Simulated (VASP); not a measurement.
# TiAu: energy along a vibration (SMASS = -2)

TiAu, P4mm (no. 99), 2 atoms in the cell. R2SCAN, energy along a line of displacements; PAW potentials Au, Ti_sv (PBE set).

Mode: optical mode at Gamma along x; Step along the mode (Å): 0.01.

## Input

INCAR:
```
METAGGA = R2SCAN
LMIXTAU = T
PREC = Accurate
ENCUT = 420
EDIFF = 1E-7
ALGO = Normal
LREAL = F
LASPH = T
ISMEAR = 1
SIGMA = 0.15
ISYM = 0
LWAVE = F
LCHARG = F
IBRION = 0
SMASS = -2
POTIM = 1
NSW = 9
NELMIN = 4
KPAR = 2
```

KPOINTS:
```
Automatic mesh
0
Gamma
  12 12 12
  0 0 0
```

POSCAR:
```
TiAu
1.0
    3.2540000000      0.0000000000      0.0000000000
    0.0000000000      3.2540000000      0.0000000000
    0.0000000000      0.0000000000      3.2540000000
Au Ti
1 1
Direct
   -0.0024032984      0.0000000000      0.0000000000
    0.5098892646      0.5000000000      0.5000000000

    0.0019550832   0.0000000000   0.0000000000
   -0.0080449168   0.0000000000   0.0000000000
```

Commands:
```
cat potpaw_PBE.64/Au/POTCAR potpaw_PBE.64/Ti_sv/POTCAR > POTCAR
mpirun -np 2 vasp_std > vasp.out
```

## Result

- Harmonic frequency (THz, negative if unstable): 4.32
- Force constant (eV/Å²): 2.94
- Cubic term (eV/Å³): 0.0
- Quartic term (eV/Å⁴): -26

Energy along the mode:

| Displacement (Å) | Energy (meV) |
|---|---|
| -0.040 | 2.289 |
| -0.030 | 1.303 |
| -0.020 | 0.586 |
| -0.010 | 0.148 |
| 0.000 | 0.000 |
| 0.010 | 0.148 |
| 0.020 | 0.586 |
| 0.030 | 1.303 |
| 0.040 | 2.287 |

OSZICAR:
```
N       E                     dE             d eps       ncg     rms          rms(c)
DAV:   1     0.133018466687E+03    0.13302E+03   -0.11033E+04 26310   0.150E+03
DAV:   2    -0.575044086139E+02   -0.19052E+03   -0.18818E+03 28967   0.410E+02
DAV:   3    -0.725092504491E+02   -0.15005E+02   -0.14792E+02 47316   0.100E+02
DAV:   4    -0.730779544904E+02   -0.56870E+00   -0.56714E+00 29095   0.171E+01
DAV:   5    -0.730988343904E+02   -0.20880E-01   -0.20878E-01 39986   0.286E+00    0.125E+01
DAV:   6    -0.642794417053E+02    0.88194E+01   -0.17561E+01 33391   0.511E+01    0.376E+00
DAV:   7    -0.640878331845E+02    0.19161E+00   -0.14342E+00 26917   0.139E+01    0.249E+00
DAV:   8    -0.640672552408E+02    0.20578E-01   -0.45934E-01 26334   0.682E+00    0.143E+00
DAV:   9    -0.641631504679E+02   -0.95895E-01   -0.11339E-01 31153   0.341E+00    0.333E-01
DAV:  10    -0.641915538379E+02   -0.28403E-01   -0.71433E-02 29583   0.319E+00    0.124E-01
DAV:  11    -0.641905860841E+02    0.96775E-03   -0.12855E-02 36217   0.752E-01    0.118E-01
DAV:  12    -0.641925628997E+02   -0.19768E-02   -0.26572E-03 26810   0.495E-01    0.762E-02
[... left out ...]
      8 T=  1544. E= -.63993987E+02 F= -.64193587E+02 E0= -.64191886E+02  EK= 0.19960E+00 SP= 0.00E+00 SK= 0.00E+00
[... last step whole ...]
       N       E                     dE             d eps       ncg     rms          rms(c)
DAV:   1    -0.641925898774E+02    0.99740E-03   -0.32152E-03 34612   0.508E+00    0.354E-03
DAV:   2    -0.641925981858E+02   -0.83085E-05   -0.18136E-05 37366   0.436E-02    0.247E-03
DAV:   3    -0.641926033759E+02   -0.51901E-05   -0.27879E-06 26717   0.178E-02    0.108E-03
DAV:   4    -0.641926035181E+02   -0.14218E-06   -0.21388E-07 23782   0.425E-03    0.546E-04
DAV:   5    -0.641926035435E+02   -0.25364E-07   -0.30455E-08 13132   0.155E-03
      9 T=  1544. E= -.63993003E+02 F= -.64192604E+02 E0= -.64190911E+02  EK= 0.19960E+00 SP= 0.00E+00 SK= 0.00E+00
```

Limits: NELMIN = 4 forces that many electronic steps, so a loose EDIFF looks better here than it is.

VASP 6.6.1 took 710 s on 2 cores (Intel Xeon Platinum 8559C (Emerald Rapids)), a shared host.
